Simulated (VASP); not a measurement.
Calculation: LDA (Ceperley-Alder, Perdew-Zunger), VASP's LDA PAW potentials (set 64) (plane waves; VASP).

The input files of a VASP run:

### INCAR
```
NSW = 40   # most ionic steps
ISIF = 3
PSTRESS = 100   # kbar
LCHARG = .FALSE.
LASPH = .TRUE.
EDIFF = 1E-6
ENCUT = 500
SIGMA = 0.05
LWAVE = .FALSE.
SYSTEM = RuSi
PREC = Accurate
ISMEAR = 0   # Gaussian
LREAL = .FALSE.   # projection in real space or not
LMAXMIX = 4   # l cut-off of mixed one-centre charges
IBRION = 2   # conjugate gradients
EDIFFG = -0.02   # ionic stop
NELM = 100
ALGO = Normal   # blocked Davidson
```

File POSCAR:
```
RuSi
1
    4.6080399677     0.0000000000     0.0000000000
    0.0000000000     4.6080399677    -0.0000000000
    0.0000000000    -0.0000000000     4.6080399677
Si Ru
4 4
Direct
  0.1603742859   0.3396257141   0.6603742859
  0.6603742859   0.1603742859   0.3396257141
  0.8396257141   0.8396257141   0.8396257141
  0.3396257141   0.6603742859   0.1603742859
  0.8659347220   0.6340652780   0.3659347220
  0.3659347220   0.8659347220   0.6340652780
  0.1340652780   0.1340652780   0.1340652780
  0.6340652780   0.3659347220   0.8659347220
```

KPOINTS:
```
Automatic
0
Gamma
  5 5 5
```

POTCAR, in this order: Si Ru_pv (LDA.64 set). Program: vasp_std.

What VASP printed:

**OUTCAR**
```
 ion  position               nearest neighbor table
   1  0.160  0.340  0.660-   5 2.35   6 2.38   7 2.38   8 2.38   6 2.61   7 2.61   8 2.61   4 2.86
                             2 2.86   2 2.86   4 2.86   3 2.86   3 2.86
   2  0.660  0.160  0.340-   6 2.35   5 2.38   7 2.38   8 2.38   8 2.61   5 2.61   7 2.61   3 2.86
                             1 2.86   1 2.86   3 2.86   4 2.86   4 2.86
   3  0.840  0.840  0.840-   7 2.35   6 2.38   5 2.38   8 2.38   8 2.61   5 2.61   6 2.61   2 2.86
                             4 2.86   2 2.86   4 2.86   1 2.86   1 2.86
   4  0.340  0.660  0.160-   8 2.35   6 2.38   7 2.38   5 2.38   5 2.61   6 2.61   7 2.61   1 2.86
                             1 2.86   3 2.86   3 2.86   2 2.86   2 2.86
   5  0.866  0.634  0.366-   1 2.35   2 2.38   3 2.38   4 2.38   2 2.61   3 2.61   4 2.61   8 2.82
                             6 2.82   8 2.82   7 2.82   7 2.82   6 2.82
   6  0.366  0.866  0.634-   2 2.35   1 2.38   3 2.38   4 2.38   4 2.61   1 2.61   3 2.61   8 2.82
                             7 2.82   5 2.82   8 2.82   7 2.82   5 2.82
   7  0.134  0.134  0.134-   3 2.35   2 2.38   1 2.38   4 2.38   4 2.61   1 2.61   2 2.61   5 2.82
                             6 2.82   8 2.82   6 2.82   5 2.82   8 2.82
   8  0.634  0.366  0.866-   4 2.35   2 2.38   3 2.38   1 2.38   1 2.61   2 2.61   3 2.61   7 2.82
                             5 2.82   5 2.82   6 2.82   6 2.82   7 2.82
  LATTYP: Found a simple cubic cell.
 ALAT       =     4.6080399677
 Subroutine PRICEL returns:
 Original cell was already a primitive cell.
 Subroutine GETGRP returns: Found 12 space group operations
The static configuration has the point symmetry C_3 .
 The point group associated with its full space group is T   .
The dynamic configuration has the point symmetry C_3 .
...
```

OSZICAR:
```
       N       E                     dE             d eps       ncg     rms          rms(c)
DAV:   1     0.733324139394E+03    0.73332E+03   -0.40084E+04   954   0.167E+03
DAV:   2    -0.375276376688E+02   -0.77085E+03   -0.75505E+03   979   0.497E+02
DAV:   3    -0.744254247119E+02   -0.36898E+02   -0.36295E+02  1126   0.982E+01
DAV:   4    -0.752038953759E+02   -0.77847E+00   -0.77642E+00  1124   0.134E+01
DAV:   5    -0.752182337517E+02   -0.14338E-01   -0.14331E-01  1214   0.186E+00    0.379E+01
DAV:   6    -0.725668037327E+02    0.26514E+01   -0.19438E+01  1078   0.257E+01    0.911E+00
DAV:   7    -0.721649904342E+02    0.40181E+00   -0.24968E+00  1069   0.908E+00    0.862E+00
DAV:   8    -0.720464334252E+02    0.11856E+00   -0.38911E-01  1044   0.340E+00    0.719E-01
DAV:   9    -0.720445526177E+02    0.18808E-02   -0.16585E-02  1160   0.643E-01    0.446E-01
DAV:  10    -0.720438510151E+02    0.70160E-03   -0.26342E-03  1076   0.333E-01    0.134E-01
DAV:  11    -0.720438279015E+02    0.23114E-04   -0.25282E-04  1102   0.889E-02    0.581E-02
DAV:  12    -0.720438279363E+02   -0.34757E-07   -0.13591E-05  1124   0.226E-02    0.138E-02
DAV:  13    -0.720438270557E+02    0.88059E-06   -0.35946E-06   870   0.118E-02
   1 F= -.65936683E+02 E0= -.65936678E+02  d E =-.659367E+02
```

**OUTCAR**
```
------------------------ aborting loop because EDIFF is reached ----------------------------------------
  FORCE on cell =-STRESS in cart. coord.  units (eV):
  Direction    XX          YY          ZZ          XY          YZ          ZX
  --------------------------------------------------------------------------------------
  Total        6.2197820      6.2197820      6.2197820     -0.0000000     -0.0000000      0.0000000
  in kB      101.8443726    101.8443726    101.8443726     -0.0000000     -0.0000000      0.0000000
  external PRESSURE =       1.8443726 kB  Pullay stress =     100.0000000 kB
  volume of cell :       97.85
      direct lattice vectors                 reciprocal lattice vectors
     4.608039968  0.000000000  0.000000000     0.217012007  0.000000000  0.000000000
     0.000000000  4.608039968  0.000000000     0.000000000  0.217012007  0.000000000
     0.000000000  0.000000000  4.608039968     0.000000000  0.000000000  0.217012007
 POSITION                                       TOTAL-FORCE (eV/Angst)
 -----------------------------------------------------------------------------------
      0.73901      1.56501      3.04303         0.009020     -0.009020      0.009020
      3.04303      0.73901      1.56501         0.009020      0.009020     -0.009020
      3.86903      3.86903      3.86903        -0.009020     -0.009020     -0.009020
      1.56501      3.04303      0.73901        -0.009020      0.009020      0.009020
      3.99026      2.92180      1.68624        -0.007504      0.007504     -0.007504
      1.68624      3.99026      2.92180        -0.007504     -0.007504      0.007504
      0.61778      0.61778      0.61778         0.007504      0.007504      0.007504
      2.92180      1.68624      3.99026         0.007504     -0.007504     -0.007504
 -----------------------------------------------------------------------------------
    total drift:                               -0.000000      0.000000     -0.000000
  FREE ENERGIE OF THE ION-ELECTRON SYSTEM (eV)
  ---------------------------------------------------
  free  energy   TOTEN  =       -72.0438270557 eV

  energy  without entropy=      -72.0438164653  energy(sigma->0) =      -72.04382176
  enthalpy is  TOTEN    =       -65.9366834902 eV   P V=        6.1071435655

 reached required accuracy - stopping structural energy minimisation
```
(Selected blocks of OUTCAR.)

The compound is RuSi in the B20 structure. It was relaxed first under an external pressure of 10 GPa.
